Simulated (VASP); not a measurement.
Calculation: PBEsol GGA, VASP's PBE PAW potentials (set 64) (plane waves; VASP 6.6.1).

VASP ran on this input.

### KPOINTS
```
Automatic mesh
0
Gamma
7 7 7
0 0 0
```

**INCAR**
```
SYSTEM = ZnTe
PREC = Accurate
ENCUT = 400
EDIFF = 1E-6
NELM = 100
ALGO = Normal
LREAL = .FALSE.
LASPH = .TRUE.
ISMEAR = 0
SIGMA = 0.05
GGA = PS
LMAXMIX = 4
LWAVE = .FALSE.
LCHARG = .FALSE.
IBRION = 2
ISIF = 3
NSW = 60
EDIFFG = -0.01
```

File POSCAR:
```
ZnTe
1
    0.0000000000     3.0500000000     3.0500000000
    3.0500000000     0.0000000000     3.0500000000
    3.0500000000     3.0500000000     0.0000000000
Zn Te
1 1
Direct
  0.0000000000   0.0000000000   0.0000000000
  0.2500000000   0.2500000000   0.2500000000
```

POTCAR, in this order: Zn Te (PBE.64 set). Program: vasp_std.

Output

OUTCAR:
```
 ion  position               nearest neighbor table
   1  0.000  0.000  0.000-   2 2.64   2 2.64   2 2.64   2 2.64
   2  0.250  0.250  0.250-   1 2.64   1 2.64   1 2.64   1 2.64
  LATTYP: Found a face centered cubic cell.
 ALAT       =     6.1000000000
 Subroutine PRICEL returns:
 Original cell was already a primitive cell.
 Subroutine GETGRP returns: Found 24 space group operations
The static configuration has the point symmetry T_d .
The dynamic configuration has the point symmetry T_d .
 Subroutine INISYM returns: Found 24 space group operations
 Subroutine IBZKPT returns following result:
 Found     20 irreducible k-points:

 Following reciprocal coordinates:
            Coordinates               Weight
  0.000000  0.000000  0.000000      1.000000
  0.142857  0.000000  0.000000      8.000000
  0.285714  0.000000  0.000000      8.000000
  0.428571  0.000000  0.000000      8.000000
  0.142857  0.142857  0.000000      6.000000
  0.285714  0.142857  0.000000     24.000000
  0.428571  0.142857  0.000000     24.000000
 -0.428571  0.142857  0.000000     24.000000
 -0.285714  0.142857  0.000000     24.000000
 -0.142857  0.142857  0.000000     12.000000
  0.285714  0.285714  0.000000      6.000000
  0.428571  0.285714  0.000000     24.000000
 -0.428571  0.285714  0.000000     24.000000
 -0.285714  0.285714  0.000000     12.000000
  0.428571  0.428571  0.000000      6.000000
 -0.428571  0.428571  0.000000     12.000000
  0.428571  0.285714  0.142857     24.000000
 -0.428571  0.285714  0.142857     48.000000
 -0.428571  0.428571  0.142857     24.000000
 -0.285714  0.428571  0.142857     24.000000
   k-points           NKPTS =     20   k-points in BZ     NKDIM =     20   number of bands    NBANDS=     13
   number of dos      NEDOS =    301   number of ions     NIONS =      2
   total plane-waves  NPLWV =  21952
   dimension x,y,z NGX =    28 NGY =   28 NGZ =   28
...
```

OSZICAR:
```
       N       E                     dE             d eps       ncg     rms          rms(c)
DAV:   1     0.690727081434E+02    0.69073E+02   -0.73886E+03   520   0.122E+03
DAV:   2    -0.217414140971E+01   -0.71247E+02   -0.68305E+02   540   0.231E+02
DAV:   3    -0.606466404733E+01   -0.38905E+01   -0.38797E+01   665   0.575E+01
DAV:   4    -0.611792490317E+01   -0.53261E-01   -0.53251E-01   659   0.657E+00
DAV:   5    -0.611872463813E+01   -0.79973E-03   -0.79973E-03   658   0.599E-01    0.482E+00
DAV:   6    -0.592535664448E+01    0.19337E+00   -0.75799E-01   610   0.269E+01    0.381E+00
DAV:   7    -0.591293270498E+01    0.12424E-01   -0.12878E-01   580   0.439E+00    0.159E+00
DAV:   8    -0.591055623383E+01    0.23765E-02   -0.46998E-03   638   0.723E-01    0.382E-01
DAV:   9    -0.591044250879E+01    0.11373E-03   -0.81145E-04   620   0.439E-01    0.125E-01
DAV:  10    -0.591044839090E+01   -0.58821E-05   -0.11969E-04   573   0.121E-01    0.873E-02
DAV:  11    -0.591047068626E+01   -0.22295E-04   -0.36832E-05   563   0.378E-02    0.151E-02
DAV:  12    -0.591047231484E+01   -0.16286E-05   -0.49199E-06   600   0.336E-02    0.174E-02
DAV:  13    -0.591047223615E+01    0.78693E-07   -0.84637E-07   380   0.107E-02
   1 F= -.59104722E+01 E0= -.59104722E+01  d E =-.591047E+01
       N       E                     dE             d eps       ncg     rms          rms(c)
DAV:   1    -0.600756560701E+01   -0.97093E-01   -0.12120E+00   625   0.214E+01    0.221E+00
DAV:   2    -0.592607433049E+01    0.81491E-01   -0.36688E-01   615   0.172E+01    0.746E-01
DAV:   3    -0.591611355345E+01    0.99608E-02   -0.11742E-02   591   0.181E+00    0.383E-01
DAV:   4    -0.591315614859E+01    0.29574E-02   -0.33942E-03   610   0.536E-01    0.146E-01
DAV:   5    -0.591302246606E+01    0.13368E-03   -0.20531E-04   653   0.164E-01    0.110E-01
DAV:   6    -0.591294248132E+01    0.79985E-04   -0.10088E-04   653   0.141E-01    0.151E-02
DAV:   7    -0.591294218377E+01    0.29756E-06   -0.17254E-05   784   0.690E-02    0.946E-03
DAV:   8    -0.591294238115E+01   -0.19739E-06   -0.23971E-06   468   0.180E-02
   2 F= -.59129424E+01 E0= -.59129424E+01  d E =-.247015E-02
       N       E                     dE             d eps       ncg     rms          rms(c)
DAV:   1    -0.591728716077E+01   -0.43450E-02   -0.54529E-02   625   0.469E+00    0.460E-01
DAV:   2    -0.591372339232E+01    0.35638E-02   -0.14381E-02   615   0.306E+00    0.159E-01
DAV:   3    -0.591327824788E+01    0.44514E-03   -0.39303E-04   553   0.230E-01    0.803E-02
DAV:   4    -0.591314837327E+01    0.12987E-03   -0.11571E-04   595   0.986E-02    0.301E-02
DAV:   5    -0.591314233461E+01    0.60387E-05   -0.87755E-06   623   0.326E-02    0.211E-02
DAV:   6    -0.591313999434E+01    0.23403E-05   -0.39527E-06   530   0.265E-02    0.325E-03
DAV:   7    -0.591314011035E+01   -0.11600E-06   -0.39130E-07   260   0.135E-02
   3 F= -.59131401E+01 E0= -.59131401E+01  d E =-.266787E-02
```

File OUTCAR:
```
------------------------ aborting loop because EDIFF is reached ----------------------------------------
  FORCE on cell =-STRESS in cart. coord.  units (eV):
  Direction    XX          YY          ZZ          XY          YZ          ZX
  --------------------------------------------------------------------------------------
  Total       -0.0022817     -0.0022817     -0.0022817      0.0000000      0.0000000      0.0000000
  in kB       -0.0655494     -0.0655494     -0.0655494      0.0000000      0.0000000      0.0000000
  external PRESSURE =      -0.0655494 kB  Pullay stress =       0.0000000 kB
  volume of cell :       55.77
      direct lattice vectors                 reciprocal lattice vectors
    -0.000000000  3.032403443  3.032403443    -0.164885712  0.164885712  0.164885712
     3.032403443  0.000000000  3.032403443     0.164885712 -0.164885712  0.164885712
     3.032403443  3.032403443 -0.000000000     0.164885712  0.164885712 -0.164885712
 POSITION                                       TOTAL-FORCE (eV/Angst)
 -----------------------------------------------------------------------------------
      0.00000      0.00000      0.00000        -0.000000     -0.000000     -0.000000
      1.51620      1.51620      1.51620         0.000000      0.000000      0.000000
 -----------------------------------------------------------------------------------
    total drift:                               -0.000001     -0.000001     -0.000001
  FREE ENERGIE OF THE ION-ELECTRON SYSTEM (eV)
  ---------------------------------------------------
  free  energy   TOTEN  =        -5.9131401103 eV

  energy  without entropy=       -5.9131401103  energy(sigma->0) =       -5.91314011

 reached required accuracy - stopping structural energy minimisation
```
(Selected blocks of OUTCAR.)

CONTCAR:
```
ZnTe
   1.00000000000000
    -0.0000000000000000    3.0324034431103186    3.0324034431103186
     3.0324034431103186    0.0000000000000000    3.0324034431103186
     3.0324034431103186    3.0324034431103186   -0.0000000000000000
  Zn              Te
     1     1
Direct
     0.0000000000000000    0.0000000000000000    0.0000000000000000
     0.2500000000000000    0.2500000000000000    0.2500000000000000
```

The compound is ZnTe in the zinc blende structure. This run relaxes it. Symmetry was kept, so distortions that lower it aren't found.
